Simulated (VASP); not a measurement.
Output of a VASP run:

### POSCAR
```
ZrS2
1
    3.7179580000     0.0000000000     0.0000000000
   -1.8589790000     3.2198460000     0.0000000000
    0.0000000000     0.0000000000     6.0845760000
Zr S
1 2
Direct
  0.0000000000   0.0000000000   0.0000000000
  0.6666670000   0.3333330000   0.7620900000
  0.3333330000   0.6666670000   0.2379100000
```

Task: Write an INCAR and KPOINTS that could have produced this output.

Result: This is not unique; one that fits is the input of the run itself, PBE GGA, plane waves, VASP's PBE PAW potentials (set 64).

### INCAR
```
# general
SYSTEM  =ZrS2
PREC    =Accurate
ENCUT   =300
LREAL   =.False.   # projection in real space or not
LASPH   =.True.   # aspherical one-centre terms

# electronic loop
EDIFF   =1E-8
NELM    =100   # most electronic steps
ALGO    =Normal   # blocked Davidson
LMAXMIX =4

# smearing
ISMEAR  =0
SIGMA   =0.01   # width (eV)

# functional
GGA     =PE

# ions
ISIF    =2   # forces and stress, cell fixed

# output
LWAVE   =.False.
LCHARG  =.False.

# other
LEPSILON=.True.
```

KPOINTS:
```
Automatic mesh
0
Gamma
5 5 3
0 0 0
```

POTCAR, in this order: Zr_sv S (PBE.64 set). Program: vasp_std.

At this cut-off the stress carries a Pulay error, which pulls relaxed volumes low.

The structure comes from a computed database's ZrS2 entry; how it stands against other phases isn't given here. The cell was not relaxed at this level. The run is one of a series of settings (EDIFF = 1E-8, LEPSILON = .TRUE. against the base run), some of them coarse on purpose.
